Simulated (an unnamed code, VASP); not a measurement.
**Si: VASP beside the unnamed code**

```
Si
1.0
     3.76746    0.00000    0.00000
    -1.88373    3.26272    0.00000
     0.00000    0.00000   28.00000
Si
2
Direct
  0.33333 0.66667 0.50793
  0.66667 0.33333 0.49207
```

Alike in both runs: task single point; functional PBE; k mesh 6 × 6 × 1; occupations gaussian, width 0.1 eV; no spin polarisation.

|  | VASP | unnamed code |
| --- | --- | --- |
| version | VASP 6.6.1 | unnamed code |
| potentials or method | VASP PAW PBE potentials, release 64 (Si), cutoff 400 eV | scalar-relativistic, plane waves, PAW |
| valence electrons in the cell | 8 | 8 |

The unnamed code gave:

- gap on the k mesh at the Fermi level (eV): none
- rms of the force components (eV/Å): 0.139
- work function, face that differs most (eV): 4.55

Problem. Which values does VASP return?

Solution. gap on the k mesh at the Fermi level (eV): none; rms of the force components (eV/Å): 0.136; work function, face that differs most (eV): 4.55.

Atom by atom the forces differ by 0.003 eV/Å (rms over components). A gap of «none» marks a metal or a gap that the smearing closes. With one functional, cell and mesh, what is left measures potentials, basis and numerics.

How long it took:

- unnamed code: 2.2 s of wall time on 1 thread of an Arm Neoverse V1, started by `dft run input.yaml --threads 1 --pin off --max-ram 3072MiB --backend cpu --events-out ev --progress --plain --runs-dir out`.

Each time is that of a single run on a shared host, so it is rough. A run may also have computed things that aren't shown. The unnamed code was a development build. These times show the scale of the cost.
